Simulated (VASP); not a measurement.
These are PBE GGA, VASP's PBE PAW potentials (set 64) (plane waves; VASP) values and carry that method's errors.

VASP input:

**KPOINTS**
```
Automatic mesh
0
Gamma
10 10 10
0 0 0
```

### INCAR
```
# general
SYSTEM   =  YN
PREC     =  Accurate
ENCUT    =  620   # plane-wave cut-off (eV)
LREAL    =  .False.   # projection in real space or not
LASPH    =  .True.   # aspherical one-centre terms

# electronic loop
EDIFF    =  1E-6
NELM     =  100
ALGO     =  Normal   # blocked Davidson
LMAXMIX  =  4   # l cut-off of mixed one-centre charges

# smearing
ISMEAR   =  0   # Gaussian
SIGMA    =  0.05   # width (eV)

# functional
GGA      =  PE   # PBE

# ions
IBRION   =  2   # conjugate gradients
NSW      =  40   # most ionic steps
ISIF     =  3   # ions, shape and volume
EDIFFG   =  -0.02
PSTRESS  =  200   # kbar

# output
LWAVE    =  .False.
LCHARG   =  .False.
```

### POSCAR
```
YN
1
    0.0000000000     2.3703505733     2.3703505733
    2.3703505733     0.0000000000     2.3703505733
    2.3703505733     2.3703505733    -0.0000000000
Y N
1 1
Direct
  1.0000000000   1.0000000000   1.0000000000
  0.5000000000   0.5000000000   0.5000000000
```

POTCAR, in this order: Y_sv N (PBE.64 set). Program: vasp_std.

Output

**OUTCAR**
```
 ion  position               nearest neighbor table
   1  0.000  0.000  0.000-   2 2.37   2 2.37   2 2.37   2 2.37   2 2.37   2 2.37
   2  0.500  0.500  0.500-   1 2.37   1 2.37   1 2.37   1 2.37   1 2.37   1 2.37
  LATTYP: Found a face centered cubic cell.
 ALAT       =     4.7407011466
 Subroutine PRICEL returns:
 Original cell was already a primitive cell.
 Subroutine GETGRP returns: Found 48 space group operations
The static configuration has the point symmetry O_h .
The dynamic configuration has the point symmetry O_h .
 Subroutine INISYM returns: Found 48 space group operations
 Subroutine IBZKPT returns following result:
 Found     47 irreducible k-points:

 Following reciprocal coordinates:
            Coordinates               Weight
  0.000000  0.000000  0.000000      1.000000
  0.100000  0.000000  0.000000      8.000000
  0.200000  0.000000  0.000000      8.000000
  0.300000  0.000000  0.000000      8.000000
  0.400000  0.000000  0.000000      8.000000
  0.500000  0.000000  0.000000      4.000000
  0.100000  0.100000  0.000000      6.000000
  0.200000  0.100000  0.000000     24.000000
  0.300000  0.100000  0.000000     24.000000
...
```

### OSZICAR
```
       N       E                     dE             d eps       ncg     rms          rms(c)
DAV:   1     0.642757305960E+02    0.64276E+02   -0.99044E+03  1128   0.156E+03
DAV:   2    -0.178048828871E+02   -0.82081E+02   -0.74214E+02  1432   0.284E+02
DAV:   3    -0.216177713603E+02   -0.38129E+01   -0.37730E+01  1476   0.566E+01
DAV:   4    -0.217388810363E+02   -0.12111E+00   -0.12103E+00  1456   0.930E+00
DAV:   5    -0.217415529115E+02   -0.26719E-02   -0.26715E-02  1444   0.117E+00    0.381E+01
DAV:   6    -0.181802919735E+02    0.35613E+01   -0.17094E+01  1372   0.335E+01    0.373E+01
DAV:   7    -0.180742925793E+02    0.10600E+00   -0.12854E+00  1436   0.873E+00    0.270E+01
DAV:   8    -0.180755047595E+02   -0.12122E-02   -0.21933E-01  1400   0.471E+00    0.891E+00
DAV:   9    -0.180659429070E+02    0.95619E-02   -0.41269E-02  1452   0.171E+00    0.699E-01
DAV:  10    -0.180659767105E+02   -0.33803E-04   -0.72052E-04  1368   0.280E-01    0.617E-01
DAV:  11    -0.180660973415E+02   -0.12063E-03   -0.10278E-03  1292   0.366E-01    0.107E-01
DAV:  12    -0.180660887967E+02    0.85447E-05   -0.90152E-05  1316   0.995E-02    0.130E-01
DAV:  13    -0.180660885729E+02    0.22382E-06   -0.29461E-06  1460   0.195E-02
   1 F= -.14741123E+02 E0= -.14741040E+02  d E =-.147411E+02
```

### OUTCAR
```
------------------------ aborting loop because EDIFF is reached ----------------------------------------
  FORCE on cell =-STRESS in cart. coord.  units (eV):
  Direction    XX          YY          ZZ          XY          YZ          ZX
  --------------------------------------------------------------------------------------
  Total        3.3082738      3.3082738      3.3082738     -0.0000000      0.0000000     -0.0000000
  in kB      198.9959739    198.9959739    198.9959739     -0.0000000      0.0000000     -0.0000000
  external PRESSURE =      -1.0040261 kB  Pullay stress =     200.0000000 kB
  volume of cell :       26.64
      direct lattice vectors                 reciprocal lattice vectors
     0.000000000  2.370350573  2.370350573    -0.210939262  0.210939262  0.210939262
     2.370350573  0.000000000  2.370350573     0.210939262 -0.210939262  0.210939262
     2.370350573  2.370350573  0.000000000     0.210939262  0.210939262 -0.210939262
 POSITION                                       TOTAL-FORCE (eV/Angst)
 -----------------------------------------------------------------------------------
      0.00000      0.00000      0.00000         0.000000      0.000000     -0.000000
      2.37035      2.37035      2.37035        -0.000000     -0.000000      0.000000
 -----------------------------------------------------------------------------------
    total drift:                                0.000000      0.000000      0.000000
  FREE ENERGIE OF THE ION-ELECTRON SYSTEM (eV)
  ---------------------------------------------------
  free  energy   TOTEN  =       -18.0660885729 eV

  energy  without entropy=      -18.0659221734  energy(sigma->0) =      -18.06600537
  enthalpy is  TOTEN    =       -14.7411229702 eV   P V=        3.3249656027

 reached required accuracy - stopping structural energy minimisation
```
(Selected blocks of OUTCAR.)

The compound is YN in the rock salt structure. It was relaxed first under an external pressure of 20 GPa.
